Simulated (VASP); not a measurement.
Output of a VASP run:

File OSZICAR:
```
...
DAV:  13    -0.200923242225E+02   -0.12069E-05   -0.31648E-06   532   0.105E-02    0.527E-03
DAV:  14    -0.200923242412E+02   -0.18698E-07   -0.40927E-07   356   0.355E-03
   1 F= -.20092324E+02 E0= -.20092324E+02  d E =-.200923E+02
       N       E                     dE             d eps       ncg     rms          rms(c)
DAV:   1    -0.205214288682E+02   -0.42910E+00   -0.91865E+00   640   0.302E+01    0.497E+00
DAV:   2    -0.201482406481E+02    0.37319E+00   -0.12707E+00   740   0.130E+01    0.162E+00
DAV:   3    -0.201101478644E+02    0.38093E-01   -0.99458E-02   738   0.246E+00    0.130E+00
DAV:   4    -0.201039281120E+02    0.62198E-02   -0.30720E-02   916   0.958E-01    0.509E-01
DAV:   5    -0.201041006065E+02   -0.17249E-03   -0.68426E-03   862   0.813E-01    0.391E-01
DAV:   6    -0.201041829323E+02   -0.82326E-04   -0.10664E-03   932   0.256E-01    0.650E-02
DAV:   7    -0.201041615613E+02    0.21371E-04   -0.18197E-04   870   0.104E-01    0.234E-02
DAV:   8    -0.201041630707E+02   -0.15094E-05   -0.17673E-05   698   0.235E-02    0.159E-02
DAV:   9    -0.201041625439E+02    0.52681E-06   -0.25129E-06   472   0.132E-02
   2 F= -.20104163E+02 E0= -.20104163E+02  d E =-.118383E-01
       N       E                     dE             d eps       ncg     rms          rms(c)
DAV:   1    -0.201344541807E+02   -0.30291E-01   -0.64305E-01   638   0.812E+00    0.134E+00
DAV:   2    -0.201093273342E+02    0.25127E-01   -0.81115E-02   742   0.333E+00    0.473E-01
DAV:   3    -0.201065099605E+02    0.28174E-02   -0.65679E-03   714   0.685E-01    0.403E-01
DAV:   4    -0.201059663506E+02    0.54361E-03   -0.25962E-03   900   0.255E-01    0.154E-01
DAV:   5    -0.201059767560E+02   -0.10405E-04   -0.71506E-04   814   0.271E-01    0.105E-01
DAV:   6    -0.201059729959E+02    0.37601E-05   -0.12563E-04   826   0.113E-01    0.108E-02
DAV:   7    -0.201059729468E+02    0.49077E-07   -0.10778E-05   812   0.138E-02    0.804E-03
DAV:   8    -0.201059728749E+02    0.71871E-07   -0.37833E-07   358   0.401E-03
   3 F= -.20105973E+02 E0= -.20105973E+02  d E =-.136486E-01
       N       E                     dE             d eps       ncg     rms          rms(c)
DAV:   1    -0.201088274983E+02   -0.28546E-02   -0.11374E-01   624   0.212E+00    0.354E-01
DAV:   2    -0.201081040315E+02    0.72347E-03   -0.42390E-03   742   0.493E-01    0.119E-01
DAV:   3    -0.201078198080E+02    0.28422E-03   -0.37648E-04   788   0.139E-01    0.588E-02
DAV:   4    -0.201077535672E+02    0.66241E-04   -0.10994E-04   726   0.829E-02    0.188E-02
DAV:   5    -0.201077525070E+02    0.10602E-05   -0.13323E-05   854   0.292E-02    0.117E-02
DAV:   6    -0.201077524978E+02    0.92614E-08   -0.86577E-07   354   0.712E-03
   4 F= -.20107752E+02 E0= -.20107752E+02  d E =-.177962E-02
       N       E                     dE             d eps       ncg     rms          rms(c)
DAV:   1    -0.201141074028E+02   -0.63549E-02   -0.50999E-01   624   0.448E+00    0.754E-01
DAV:   2    -0.201108577733E+02    0.32496E-02   -0.18988E-02   740   0.104E+00    0.253E-01
DAV:   3    -0.201095863542E+02    0.12714E-02   -0.16658E-03   780   0.294E-01    0.126E-01
DAV:   4    -0.201092855099E+02    0.30084E-03   -0.49656E-04   734   0.176E-01    0.399E-02
DAV:   5    -0.201092809938E+02    0.45162E-05   -0.60048E-05   850   0.619E-02    0.250E-02
DAV:   6    -0.201092810095E+02   -0.15739E-07   -0.42138E-06   730   0.148E-02
   5 F= -.20109281E+02 E0= -.20109281E+02  d E =-.330813E-02
```

File OUTCAR:
```
------------------------ aborting loop because EDIFF is reached ----------------------------------------
  FORCE on cell =-STRESS in cart. coord.  units (eV):
  Direction    XX          YY          ZZ          XY          YZ          ZX
  --------------------------------------------------------------------------------------
  Total       -0.0119127     -0.0119127      0.0429592      0.0000000     -0.0000000      0.0000000
  in kB       -0.1702772     -0.1702772      0.6140492      0.0000000     -0.0000000      0.0000000
  external PRESSURE =       0.0911650 kB  Pullay stress =       0.0000000 kB
  volume of cell :      112.09
      direct lattice vectors                 reciprocal lattice vectors
     4.271455067  0.000000003  0.000000000     0.234112260  0.135164816 -0.000000000
    -2.135728028  3.699188358 -0.000000000    -0.000000000  0.270329570 -0.000000000
     0.000000000  0.000000000  7.093840124    -0.000000000 -0.000000000  0.140967372
  FREE ENERGIE OF THE ION-ELECTRON SYSTEM (eV)
  ---------------------------------------------------
  free  energy   TOTEN  =       -20.1092810095 eV

  energy  without entropy=      -20.1092810095  energy(sigma->0) =      -20.10928101

 reached required accuracy - stopping structural energy minimisation
```
(Selected blocks of OUTCAR.)

POSCAR:
```
Sr(CdP)2
1
    4.2949990000     0.0000000000     0.0000000000
   -2.1475000000     3.7195780000     0.0000000000
    0.0000000000     0.0000000000     7.2033190000
Sr Cd P
1 2 2
Direct
  0.0000000000   0.0000000000   0.0000000000
  0.3333330000   0.6666670000   0.6348700000
  0.6666670000   0.3333330000   0.3651300000
  0.6666670000   0.3333330000   0.7456700000
  0.3333330000   0.6666670000   0.2543300000
```

Question: Write an INCAR and KPOINTS that could have produced this output.

Answer: This is not unique; one that fits is the input of the run itself, LDA (Ceperley-Alder, Perdew-Zunger), plane waves, VASP's LDA PAW potentials (set 64).

### KPOINTS
```
Automatic
0
G
5 5 3
0 0 0
```

**INCAR**
```
SYSTEM = Sr(CdP)2
PREC = Accurate
ENCUT = 300
EDIFF = 1E-6
NELM = 100
ALGO = Normal
LREAL = .FALSE.
LASPH = .TRUE.
ISMEAR = -1
SIGMA = 0.01
LMAXMIX = 4
LWAVE = .FALSE.
LCHARG = .FALSE.
ISIF = 3
IBRION = 2
NSW = 50
EDIFFG = -0.01
```

POTCAR, in this order: Sr_sv Cd P (LDA.64 set). Program: vasp_std.

At this cut-off the stress carries a Pulay error, which pulls relaxed volumes low. Energy and stress use the plane-wave basis of the starting cell.

The structure comes from a computed database's Cd2SrP2 entry (P-3m1); how it stands against other phases isn't given here. This run relaxes it. Symmetry was kept, so distortions that lower it aren't found. The run is one of a series of settings (EDIFFG = -0.01, IBRION = 2, ISIF = 3, NSW = 50 against the base run), some of them coarse on purpose.
